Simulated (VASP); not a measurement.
# YbTl (Pm-3m) in VASP: single point with PBEsol

Aim: the single point of YbTl with PBEsol.

Program: VASP 6.6.1. These are calculated values, not measurements. Logs are shortened: lines on timing, memory, paths and dates and some standing lists are left out, and cuts for length are marked.

### 1 The cell of the first run

Symmetry: Pm-3m, No. 221, cubic system. The conventional cell has a = 3.759 Å, b = 3.759 Å, c = 3.759 Å, α = 90.00°, β = 90.00°, γ = 90.00°. Yb (site symmetry m-3m) has 8 Tl at 3.26 Å and 6 Yb at 3.76 Å within 4.3 Å. Tl (site symmetry m-3m) has 8 Yb at 3.26 Å and 6 Tl at 3.76 Å within 4.3 Å.

### 2 Single point, PBEsol

INCAR

```
PREC     = Accurate       # precision mode
ENCUT    = 600            # plane-wave cutoff, eV
EDIFF    = 1E-6           # SCF threshold, eV
ISMEAR   = 1              # smearing method
SIGMA    = 0.05           # smearing width, eV
LREAL    = False          # projectors in reciprocal space
LASPH    = True           # aspherical terms in the spheres
NELM     = 200            # most SCF steps
ALGO     = Normal         # electronic algorithm
ISIF     = 2              # what is computed and relaxed
LWAVE    = False          # write WAVECAR
LCHARG   = False          # write CHGCAR
GGA      = PS             # functional
NBANDS   = 26             # bands
GGA_COMPAT= False        
LMAXMIX  = 6              # l up to which the mixer works
```

KPOINTS

```
regular mesh
0
Gamma
  8 8 8
```

POSCAR

```
YbTl
1.0
    3.7588913924      0.0000000000      0.0000000000
    0.0000000000      3.7588913924      0.0000000000
    0.0000000000      0.0000000000      3.7588913924
Yb Tl
1 1
Direct
    0.0000000000      0.0000000000      0.0000000000
    0.5000000000      0.5000000000      0.5000000000
```

Potentials or basis: VASP PAW PBE potentials, release 64 (Yb, Tl_d).

The run is started by

```sh
$ cat potpaw_PBE.64/Yb/POTCAR potpaw_PBE.64/Tl_d/POTCAR > POTCAR
$ mpirun -np 1 vasp_std > vasp.out
```

OUTCAR:

```text
PREC = Accurate
   ENCUT = 600
   EDIFF = 1E-6
   ISMEAR = 1
   LREAL = False
   LASPH = True
   NELM = 200
   ISIF = 2
   GGA = PS

 ion  position               nearest neighbor table
   1  0.000  0.000  0.000-   2 3.26   2 3.26   2 3.26   2 3.26   2 3.26   2 3.26   2 3.26   2 3.26

   2  0.500  0.500  0.500-   1 3.26   1 3.26   1 3.26   1 3.26   1 3.26   1 3.26   1 3.26   1 3.26

  LATTYP: Found a simple cubic cell.
 ALAT       =     3.7588913924

  Lattice vectors:

 A1 = (   3.7588913924,   0.0000000000,   0.0000000000)
 A2 = (   0.0000000000,   3.7588913924,   0.0000000000)
 A3 = (   0.0000000000,   0.0000000000,   3.7588913924)

Analysis of symmetry for initial positions (statically):
=====================================================================
 Subroutine PRICEL returns:
 Original cell was already a primitive cell.

 Routine SETGRP: Setting up the symmetry group for a
 simple cubic supercell.

 Subroutine GETGRP returns: Found 48 space group operations
 (whereof 48 operations were pure point group operations)
 out of a pool of 48 trial point group operations.

The static configuration has the point symmetry O_h .

Analysis of symmetry for dynamics (positions and initial velocities):
=====================================================================
 Subroutine PRICEL returns:
 Original cell was already a primitive cell.

 Routine SETGRP: Setting up the symmetry group for a
 simple cubic supercell.

 Subroutine GETGRP returns: Found 48 space group operations
 (whereof 48 operations were pure point group operations)
 out of a pool of 48 trial point group operations.

The dynamic configuration has the point symmetry O_h .

 Subroutine INISYM returns: Found 48 space group operations
 (whereof 48 operations are pure point group operations),
 and found     1 'primitive' translations

----------------------------------------------------------------------------------------

                                     Primitive cell

  volume of cell :      53.1104

  direct lattice vectors                    reciprocal lattice vectors
     3.758891392  0.000000000  0.000000000     0.266035885  0.000000000  0.000000000
     0.000000000  3.758891392  0.000000000     0.000000000  0.266035885  0.000000000
     0.000000000  0.000000000  3.758891392     0.000000000  0.000000000  0.266035885

  length of vectors
     3.758891392  3.758891392  3.758891392     0.266035885  0.266035885  0.266035885

  position of ions in fractional coordinates (direct lattice)
     0.000000000  0.000000000  0.000000000
     0.500000000  0.500000000  0.500000000

  ion indices of the primitive-cell ions
   primitive index   ion index
                 1           1
                 2           2

----------------------------------------------------------------------------------------

 KPOINTS: regular mesh

Automatic generation of k-mesh.
 Grid dimensions read from file:
 generate k-points for:    8    8    8

 Generating k-lattice:

  Cartesian coordinates                     Fractional coordinates (reciprocal lattice)
     0.033254486  0.000000000  0.000000000     0.125000000  0.000000000  0.000000000
     0.000000000  0.033254486  0.000000000     0.000000000  0.125000000  0.000000000
     0.000000000  0.000000000  0.033254486     0.000000000  0.000000000  0.125000000

  Length of vectors
     0.033254486  0.033254486  0.033254486

  Shift w.r.t. Gamma in fractional coordinates (k-lattice)
     0.000000000  0.000000000  0.000000000

 Subroutine IBZKPT returns following result:
 ===========================================

 Found     35 irreducible k-points:

 Following reciprocal coordinates:
            Coordinates               Weight
  0.000000  0.000000  0.000000      1.000000
  0.125000  0.000000  0.000000      6.000000
  0.250000  0.000000  0.000000      6.000000
  0.375000  0.000000  0.000000      6.000000
  0.500000  0.000000  0.000000      3.000000
  0.125000  0.125000  0.000000     12.000000
[... 16 lines left out ...]
  0.375000  0.375000  0.125000     24.000000
  0.500000  0.375000  0.125000     24.000000
 [... further k-points ...]
   k-points           NKPTS =     35   k-points in BZ     NKDIM =     35   number of bands    NBANDS=     26
   number of dos      NEDOS =    301   number of ions     NIONS =      2
   total plane-waves  NPLWV =  27000
   dimension x,y,z NGX =    30 NGY =   30 NGZ =   30
   dimension x,y,z NGXF=    60 NGYF=   60 NGZF=   60
   ions per type =               1   1
   NGX,Y,Z   is equivalent  to a cutoff of  13.27, 13.27, 13.27 a.u.
   NGXF,Y,Z  is equivalent  to a cutoff of  26.54, 26.54, 26.54 a.u.
 SYSTEM =  unknown system
   PREC   = accura    normal or accurate (medium, high low for compatibility)
   ISTART =      0    job   : 0-new  1-cont  2-samecut
   ICHARG =      2    charge: 1-file 2-atom 10-const
   ISPIN  =      1    spin polarized calculation?
   LNONCOLLINEAR =      F non collinear calculations
   LSORBIT =      F    spin-orbit coupling
   LASPH  =      T    aspherical Exc in radial PAW
   ENCUT  =  600.0 eV  44.10 Ry    6.64 a.u.   7.51  7.51  7.51*2*pi/ulx,y,z
   NELM   =    200;   NELMIN=  2; NELMDL= -5     # of ELM steps
   EDIFF  = 0.1E-05   stopping-criterion for ELM
   LREAL  =      F    real-space projection
   EDIFFG = 0.1E-04   stopping-criterion for IOM
   NSW    =      0    number of steps for IOM
   IBRION =     -1    ionic relax: 0-MD 1-quasi-New 2-CG
   NFREE  =      0    steps in history (QN), initial steepest desc. (CG)
   ISIF   =      2    stress and relaxation
   ISYM   =      2    0-nonsym 1-usesym 2-fastsym
   POTIM  = 0.5000    time-step for ionic-motion
   TEBEG  =    0.0;   TEEND  =   0.0 temperature during run
   PSTRESS=    0.0 pullay stress
   NELECT =      37.0000    total number of electrons
   NUPDOWN=      -1.0000    fix difference up-down
   EMIN   =  10.00;   EMAX   =-10.00  energy-range for DOS
   EFERMI =   0.00;   METHOD = LEGACY
   ISMEAR =     1;   SIGMA  =   0.05  broadening in eV -4-tet -1-fermi 0-gaus
   EFERMI_NEDOS =   21; number of points for ismear=-14 and -15
   IALGO  =     38    algorithm
   IMIX   =      4    mixing-type and parameters
     AMIX     =   0.40;   BMIX     =  1.00
     AMIX_MAG =   1.60;   BMIX_MAG =  1.00
  volume/ion in A,a.u.               =      26.56       179.20
  Fermi-wavevector in a.u.,A,eV,Ry     =   1.451272  2.742507 28.656479  2.106192
  Thomas-Fermi vector in A             =   2.568789
   LORBIT       =      0    0 simple, 1 ext, 2 COOP (PROOUT), +10 PAW based schemes
   GGA     = PS    functional components
   LHFCALC =     F    Hartree Fock is set to
   AEXX    =    0.0000 exact exchange contribution
   IVDW    =     0    specifies the selected vdW correction
   LEPSILON=     F    determine dielectric tensor
   LRPA    =     F    only Hartree local field effects (RPA)
 non-spin polarized calculation
 Methfessel and Paxton  Order N= 1 SIGMA  =   0.05
  energy-cutoff  :      600.00
  volume of cell :       53.11
 maximum number of plane-waves:      1800
   NGX = 15   NGY = 15   NGZ = 15

 number of electron      37.0000016 magnetization

 Free energy of the ion-electron system (eV)
  ---------------------------------------------------
  ext. energy  EPLUGINS =         0.00000000
  ---------------------------------------------------
  free energy    TOTEN  =        -7.49894062 eV

  energy without entropy =       -7.49716018  energy(sigma->0) =       -7.49834714

 E-fermi :   4.9012     XC(G=0): -10.8749

 val. band max:        4.8971133601   @ k =   0.3750   0.2500   0.0000
 cond. band min:       4.9055708653   @ k =   0.3750   0.2500   0.1250
 fundamental gap:      0.0084575051
 Fermi energy:         4.9011542384

 k-point     1 :       0.0000    0.0000    0.0000
  band No.  band energies     occupation
      1     -46.7337      2.00000
      2     -19.0181      2.00000
      3     -19.0181      2.00000
      4     -19.0181      2.00000
      5      -6.6985      2.00000
      6      -6.6985      2.00000
[... 18 lines left out ...]
     25      10.2533      0.00000
     26      10.2533      0.00000

 k-point     2 :       0.1250    0.0000    0.0000
  band No.  band energies     occupation
      1     -46.7330      2.00000
      2     -19.0452      2.00000
      3     -19.0163      2.00000
      4     -19.0163      2.00000
      5      -6.6930      2.00000
      6      -6.6587      2.00000
[... 18 lines left out ...]
     25      10.8283      0.00000
     26      11.3683      0.00000

 k-point     3 :       0.2500    0.0000    0.0000
  band No.  band energies     occupation
      1     -46.7313      2.00000
      2     -19.1098      2.00000
      3     -19.0120      2.00000
      4     -19.0120      2.00000
      5      -6.6798      2.00000
      6      -6.5643      2.00000
[... 18 lines left out ...]
     25      11.9728      0.00000
     26      12.8655      0.00000

 k-point     4 :       0.3750    0.0000    0.0000
  band No.  band energies     occupation
      1     -46.7296      2.00000
      2     -19.1733      2.00000
      3     -19.0076      2.00000
      4     -19.0076      2.00000
      5      -6.6665      2.00000
      6      -6.5035      2.00000
[... 18 lines left out ...]
     25      13.3415      0.00000
     26      13.3774      0.00000
[... 496 lines left out ...]
      1     -46.7259      2.00000
      2     -19.1800      2.00000
      3     -19.0850      2.00000
      4     -19.0209      2.00000
      5      -6.6182      2.00000
      6      -6.5537      2.00000
[... 18 lines left out ...]
     25      11.8138      0.00000
     26      13.6225      0.00000

 k-point    23 :       0.3750    0.3750    0.1250
  band No.  band energies     occupation
      1     -46.7250      2.00000
      2     -19.1481      2.00000
      3     -19.1439      2.00000
      4     -19.0171      2.00000
      5      -6.6506      2.00000
      6      -6.5461      2.00000
[... 18 lines left out ...]
     25      11.2962      0.00000
     26      13.4336      0.00000

 k-point    24 :       0.5000    0.3750    0.1250
  band No.  band energies     occupation
      1     -46.7243      2.00000
      2     -19.1697      2.00000
      3     -19.1420      2.00000
      4     -19.0145      2.00000
      5      -6.6719      2.00000
      6      -6.5551      2.00000
[... 18 lines left out ...]
     25      11.5188      0.00000
     26      13.2261      0.00000

 [... further k-points ...]

------------------------ aborting loop because EDIFF is reached ----------------------------------------

  FORCE on cell =-STRESS in cart. coord.  units (eV):
  Direction    XX          YY          ZZ          XY          YZ          ZX
  --------------------------------------------------------------------------------------
  -------------------------------------------------------------------------------------
  Total       -0.1525149     -0.1525149     -0.1525149      0.0000000      0.0000000      0.0000000
  in kB       -4.6009085     -4.6009085     -4.6009085      0.0000000      0.0000000      0.0000000
  external PRESSURE =      -4.6009085 kB  Pullay stress =       0.0000000 kB

 VOLUME and BASIS-vectors are now :
 -----------------------------------------------------------------------------
  energy-cutoff  :      600.00
  volume of cell :       53.11
      direct lattice vectors                 reciprocal lattice vectors
     3.758891392  0.000000000  0.000000000     0.266035885  0.000000000  0.000000000
     0.000000000  3.758891392  0.000000000     0.000000000  0.266035885  0.000000000
     0.000000000  0.000000000  3.758891392     0.000000000  0.000000000  0.266035885

 POSITION                                       TOTAL-FORCE (eV/Angst)
 -----------------------------------------------------------------------------------
      0.00000      0.00000      0.00000         0.000000      0.000000      0.000000
      1.87945      1.87945      1.87945         0.000000      0.000000      0.000000
 -----------------------------------------------------------------------------------
    total drift:                                0.000000      0.000000     -0.000000

  FREE ENERGIE OF THE ION-ELECTRON SYSTEM (eV)
  ---------------------------------------------------
  free  energy   TOTEN  =        -7.4989406243 eV

  energy  without entropy=       -7.4971601786  energy(sigma->0) =       -7.49834714
```

It took 63 s on 1 thread of Intel Xeon 8481C, shared host; peak memory 0.23 GiB.

Results:

| Property | Result |
| --- | --- |
| Free energy | -7.4989 eV |
| Pressure | -0.5 GPa |
| Band gap on the k mesh | zero (an odd number of electrons rules out a gap without spin polarisation) |

Caveat: the PAW data sets were made with another functional, which shifts forces and pressure a little; spin-orbit coupling is left out, which moves the levels of the heavy elements. Spin polarisation is off, so any magnetic state and its effect on volume and gap are missing.
